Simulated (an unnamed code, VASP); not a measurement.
# WSe2 (armchair WSe2 ribbon N=6 bare edges): VASP beside the unnamed code, part 3 of 3

Aim: how closely do two programs agree when they are given the same cell, functional and k mesh? Of the first pair: The structure shown is the start of the unnamed-code relaxation below; VASP solves that cell, so the two are compared at the walk's first step.

VASP 6.6.1 and the unnamed code.

So far. Step 4 (Side by side): The forces differ by 28 meV/Å r.m.s., which is 4.3 % of the r.m.s. force of 0.651 eV/Å (both taken over all components). Moments aren't recorded for both runs of this pair, so they may hold unlike magnetic states. Step 6 (unnamed code: relaxation, PBE): This is the run of step 2 again, met here at its other cell.

## Step 7: VASP: single point, PBE, cell relaxed in part, pair 2

Level of this step: PBE, zero-moment start; plane waves and PAW (W, Se) (VASP).

The same cell, functional, mesh and smearing now go to VASP, with its own data sets.

The input, INCAR:

```
SYSTEM = WSe2
PREC = Accurate
ENCUT = 600
EDIFF = 1E-06
NELM = 200
ISMEAR = -1
SIGMA = 0.05
LREAL = .FALSE.
ALGO = Normal
GGA = PE
NBANDS = 81
ISPIN = 2
MAGMOM = -0 0 0 0 0 -0 0 0 -0 -0 0 0 0 0 -0 -0 0 0
LASPH = .TRUE.
LMAXMIX = 4
LORBIT = 11
LWAVE = .FALSE.
LCHARG = .FALSE.
ISIF = 2
GGA_COMPAT = .FALSE.
KPAR = 4
```

The input, POSCAR:

```
WSe2
1.0
   15.3000000000      0.0000000000      0.0000000000
    0.0000000000     10.3600000000      0.0000000000
    0.0000000000      0.0000000000      5.6835361858
W Se
6 12
Direct
    0.2598436704      0.5000000000      0.0301652607
    0.4423868624      0.5000000000      0.9898689355
    0.6708098834      0.5000000000      0.0207509335
    0.3291901166      0.5000000000      0.5207509335
    0.5576131376      0.5000000000      0.4898689355
    0.7401563296      0.5000000000      0.5301652607
    0.2207677943      0.6613237869      0.3262141128
    0.2207677943      0.3386762131      0.3262141128
    0.4423525674      0.6566872707      0.3340861310
    0.4423525674      0.3433127293      0.3340861310
    0.6613138962      0.6784087799      0.3193071903
    0.6613138962      0.3215912201      0.3193071903
    0.3386861038      0.6784087799      0.8193071903
    0.3386861038      0.3215912201      0.8193071903
    0.5576474326      0.6566872707      0.8340861310
    0.5576474326      0.3433127293      0.8340861310
    0.7792322057      0.6613237869      0.8262141128
    0.7792322057      0.3386762131      0.8262141128
```

The input, KPOINTS:

```
Automatic mesh
0
Gamma
1 1 14
0 0 0
```

Potentials, in the order of the species: W and Se (PBE family, release 64).

Command:

```
$ mpirun -np 4 vasp_std
```

The program printed:

```text
[banner, memory and clock lines left out]
running    4 mpi-ranks, on    1 nodes
[...]
[... a notice as in an earlier step ...]

 LDA part: xc-table for (Slater+PW92), standard interpolation
 POSCAR, INCAR and KPOINTS ok, starting setup
[...]
entering main loop
       N       E                     dE             d eps       ncg     rms          rms(c)
DAV:   1     0.721254049380E+03    0.72125E+03   -0.40849E+04  2592   0.116E+03
DAV:   2    -0.249654321018E+02   -0.74622E+03   -0.70155E+03  3643   0.209E+02
DAV:   3    -0.127299064542E+03   -0.10233E+03   -0.10064E+03  3256   0.819E+01
DAV:   4    -0.130575629046E+03   -0.32766E+01   -0.32460E+01  3424   0.162E+01
[...]
DAV:  22    -0.122523321794E+03   -0.16821E-04   -0.28558E-06  2724   0.329E-03    0.225E-03
DAV:  23    -0.122523323162E+03   -0.13681E-05   -0.16933E-07  2344   0.102E-03    0.177E-03
DAV:  24    -0.122523323965E+03   -0.80365E-06   -0.23367E-07  2140   0.102E-03
   1 F= -.12252332E+03 E0= -.12251469E+03  d E =-.172765E-01  mag=     0.0000
```

OUTCAR, selected parts (step 7):

```text
  Total       -1.2803680     -0.6804905     -1.2873050      0.0000000      0.0000000      0.0000000
  in kB       -2.2770658     -1.2102158     -2.2894028      0.0000000      0.0000000      0.0000000
  external PRESSURE =      -1.9255615 kB  Pullay stress =       0.0000000 kB

 POSITION                                       TOTAL-FORCE (eV/Angst)
 -----------------------------------------------------------------------------------
      3.97561      5.18000      0.17145         0.122042      0.000000      0.017871
      6.76852      5.18000      5.62596        -0.076725      0.000000     -0.005443
     10.26339      5.18000      0.11794         0.008546      0.000000      0.029509
      5.03661      5.18000      2.95971        -0.008546      0.000000      0.029509
      8.53148      5.18000      2.78419         0.076725      0.000000     -0.005443
     11.32439      5.18000      3.01321        -0.122042      0.000000      0.017871
      3.37775      6.85131      1.85405         0.039314     -0.040394     -0.012852
      3.37775      3.50869      1.85405         0.039314      0.040394     -0.012852
      6.76799      6.80328      1.89879        -0.008643     -0.056954     -0.002426
      6.76799      3.55672      1.89879        -0.008643      0.056954     -0.002426
     10.11810      7.02831      1.81479         0.014219     -0.051478     -0.005690
     10.11810      3.33169      1.81479         0.014219      0.051478     -0.005690
      5.18190      7.02831      4.65656        -0.014219     -0.051478     -0.005690
      5.18190      3.33169      4.65656        -0.014219      0.051478     -0.005690
[...]
-----------------------------------------------------------------------------------
    total drift:                               -0.000000      0.000000     -0.000145

  FREE ENERGIE OF THE ION-ELECTRON SYSTEM (eV)
  ---------------------------------------------------
  free  energy   TOTEN  =      -122.5233239654 eV

  energy  without entropy=     -122.5060474225  energy(sigma->0) =     -122.51468569

 magnetization (x)
# of ion       s       p       d       tot
------------------------------------------
    1        0.000   0.000   0.000   0.000
    2        0.000   0.000   0.000   0.000
    3       -0.000  -0.000  -0.000  -0.000
    4       -0.000  -0.000  -0.000  -0.000
    5        0.000   0.000   0.000   0.000
    6        0.000   0.000   0.000   0.000
    7        0.000   0.000  -0.000   0.000
    8        0.000   0.000  -0.000   0.000
    9        0.000  -0.000  -0.000   0.000
   10        0.000  -0.000  -0.000   0.000
   11       -0.000  -0.000  -0.000  -0.000
   12       -0.000  -0.000  -0.000  -0.000
   13       -0.000  -0.000  -0.000  -0.000
[...]
--------------------------------------------------
tot          0.000   0.000   0.000   0.000

[... 1 part as in an earlier step ...]

[... 2 further parts left out ...]
[key lines of the parts left out:]
E-fermi :  -0.8584
```

## Step 8: Comparison

What differs besides the data sets and the points named for the pairs above, as far as they apply: the data sets hold 276 valence electrons in the unnamed code (on its default PAW (the set named soft_2) files) and 108 in VASP; the cutoff is 420 eV in the unnamed code and 600 eV in VASP; the unnamed code's pressure holds a Pulay correction, VASP's none. Total energies have different zeros and are not compared.

Compared:

| quantity | unnamed code | VASP | difference |
| --- | --- | --- | --- |
| pressure (GPa) | 0.00 | -0.19 | +0.19 |

Forces on 7 of the 18 atoms, those with the largest forces and the largest differences (eV/Å; atoms numbered as in POSCAR):

```
atom        unnamed x, y, z           VASP x, y, z
  W1   0.009, 0.000, -0.007    0.122, 0.000, 0.018
  W2  -0.018, 0.000, -0.002  -0.077, 0.000, -0.005
  W5   0.018, 0.000, -0.002   0.077, 0.000, -0.005
  W6  -0.009, 0.000, -0.007   -0.122, 0.000, 0.018
 Se7  0.013, -0.001, -0.001  0.039, -0.040, -0.013
 Se8   0.013, 0.001, -0.001   0.039, 0.040, -0.013
Se18  -0.013, 0.001, -0.001  -0.039, 0.040, -0.013
```

The forces differ by 34 meV/Å r.m.s., where the r.m.s. force is 0.008 eV/Å in the unnamed code and 0.039 eV/Å in VASP: the atoms lie near their places of rest in the unnamed code, so a percentage would say little (all taken over all components).

## Step 9: Outcome

- r.m.s. force difference (single point, PBE, start cell, pair 1): 4.3 % of the r.m.s. force
- r.m.s. force difference (single point, PBE, cell relaxed in part, pair 2): 34 meV/Å

What this shows: The r.m.s. force difference is 34 meV/Å (single point, PBE, cell relaxed in part, pair 2), beyond the 12 meV/Å picked in this series as the mark of a large difference. The data sets hold unlike numbers of valence electrons (276 in the unnamed code and 108 in VASP), so part of the differences may come from the potentials. Single point, PBE, start cell, pair 1, VASP with the data sets W and Se_sv_GW and a cutoff of 620 eV: r.m.s. force difference goes from 28 to 40 meV/Å. What causes the difference of the single point, PBE, cell relaxed in part, pair 2 pair stays open here. Such differences can come from data sets, numerical settings and the points named under the comparisons, not from the functional's error against experiment.

[Lines on the potential files, build, host, timing and source positions are cut from VASP's logs without a mark.]

[Logs are printed without paths, hosts, clocks, repeated set-up lines and the standing remarks that a program may print on its own settings, such as how far it seeks lower states.]

[Hosts, paths, dates, database ids (printed as entryN), source tags and the programs' standing remarks are cut or masked in the printed files.]

[VASP runs that did not converge can be left out without a line of their own.]
